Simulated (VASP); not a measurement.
Output of a VASP run:

### OSZICAR
```
       N       E                     dE             d eps       ncg     rms          rms(c)
DAV:   1     0.471167288898E+01    0.47117E+01   -0.40130E+03  4176   0.909E+02
DAV:   2    -0.180089246612E+02   -0.22721E+02   -0.21285E+02  6520   0.123E+02
DAV:   3    -0.184347016911E+02   -0.42578E+00   -0.42578E+00  5232   0.179E+01
DAV:   4    -0.184367158456E+02   -0.20142E-02   -0.20142E-02  6744   0.123E+00
DAV:   5    -0.184367170092E+02   -0.11636E-05   -0.11636E-05  5256   0.206E-02    0.515E+00
DAV:   6    -0.174536996775E+02    0.98302E+00   -0.42559E+00  4792   0.113E+01    0.201E+00
DAV:   7    -0.174108315769E+02    0.42868E-01   -0.11676E-01  6056   0.283E+00    0.120E+00
DAV:   8    -0.174025114473E+02    0.83201E-02   -0.91948E-03  4184   0.138E+00    0.154E-01
DAV:   9    -0.174025451859E+02   -0.33739E-04   -0.54431E-05  7256   0.715E-02    0.122E-01
DAV:  10    -0.174026004335E+02   -0.55248E-04   -0.18340E-04  5080   0.110E-01    0.145E-02
DAV:  11    -0.174025949340E+02    0.54995E-05   -0.55264E-05  5184   0.413E-02    0.323E-03
DAV:  12    -0.174025947901E+02    0.14386E-06   -0.15043E-06  3672   0.112E-02
   1 F= -.17402595E+02 E0= -.17402595E+02  d E =-.429756E-18
```

### OUTCAR
```
------------------------ aborting loop because EDIFF is reached ----------------------------------------
  FORCE on cell =-STRESS in cart. coord.  units (eV):
  Direction    XX          YY          ZZ          XY          YZ          ZX
  --------------------------------------------------------------------------------------
  Total       -1.5907447     -1.5907449     -1.5907445      0.0000011      0.0000013     -0.0000010
  in kB     -117.5171777   -117.5171961   -117.5171656      0.0000832      0.0000965     -0.0000771
  external PRESSURE =    -117.5171798 kB  Pullay stress =       0.0000000 kB
  volume of cell :       21.69
      direct lattice vectors                 reciprocal lattice vectors
     0.000000000  2.213400000  2.213400000    -0.225896810  0.225896810  0.225896810
     2.213400000  0.000000000  2.213400000     0.225896810 -0.225896810  0.225896810
     2.213400000  2.213400000  0.000000000     0.225896810  0.225896810 -0.225896810
  FREE ENERGIE OF THE ION-ELECTRON SYSTEM (eV)
  ---------------------------------------------------
  free  energy   TOTEN  =       -17.4025947901 eV

  energy  without entropy=      -17.4025947901  energy(sigma->0) =      -17.40259479
```
(Selected blocks of OUTCAR.)

POSCAR:
```
Be2C
1
    0.0000000000     2.2134000000     2.2134000000
    2.2134000000     0.0000000000     2.2134000000
    2.2134000000     2.2134000000     0.0000000000
Be C
2 1
Direct
  0.2500000000   0.2500000000   0.2500000000
  0.7500000000   0.7500000000   0.7500000000
  0.0000000000   0.0000000000   0.0000000000
```

Task: Reconstruct the remaining input files.

Result: This is not unique; one that fits is the input of the run itself, PBE GGA, plane waves, VASP's PBE PAW potentials (set 64).

**INCAR**
```
# general
SYSTEM = Be2C
PREC   = Accurate
ENCUT  = 520
LREAL  = .FALSE.
LASPH  = .TRUE.
ISYM   = 0

# electronic loop
EDIFF  = 1E-6
NELM   = 100
ALGO   = Normal

# smearing
ISMEAR = 0
SIGMA  = 0.05

# functional
GGA    = PE

# ions
ISIF   = 2

# output
LWAVE  = .FALSE.
LCHARG = .FALSE.
```

**KPOINTS**
```
kpoints
0
G
  8 8 8
0 0 0
```

POTCAR, in this order: Be C (PBE.64 set). Program: vasp_std.

The compound is Be2C in the antifluorite structure. The cell was not relaxed at this level. The run is one of a series of settings (ISYM = 0 against the base run), some of them coarse on purpose.
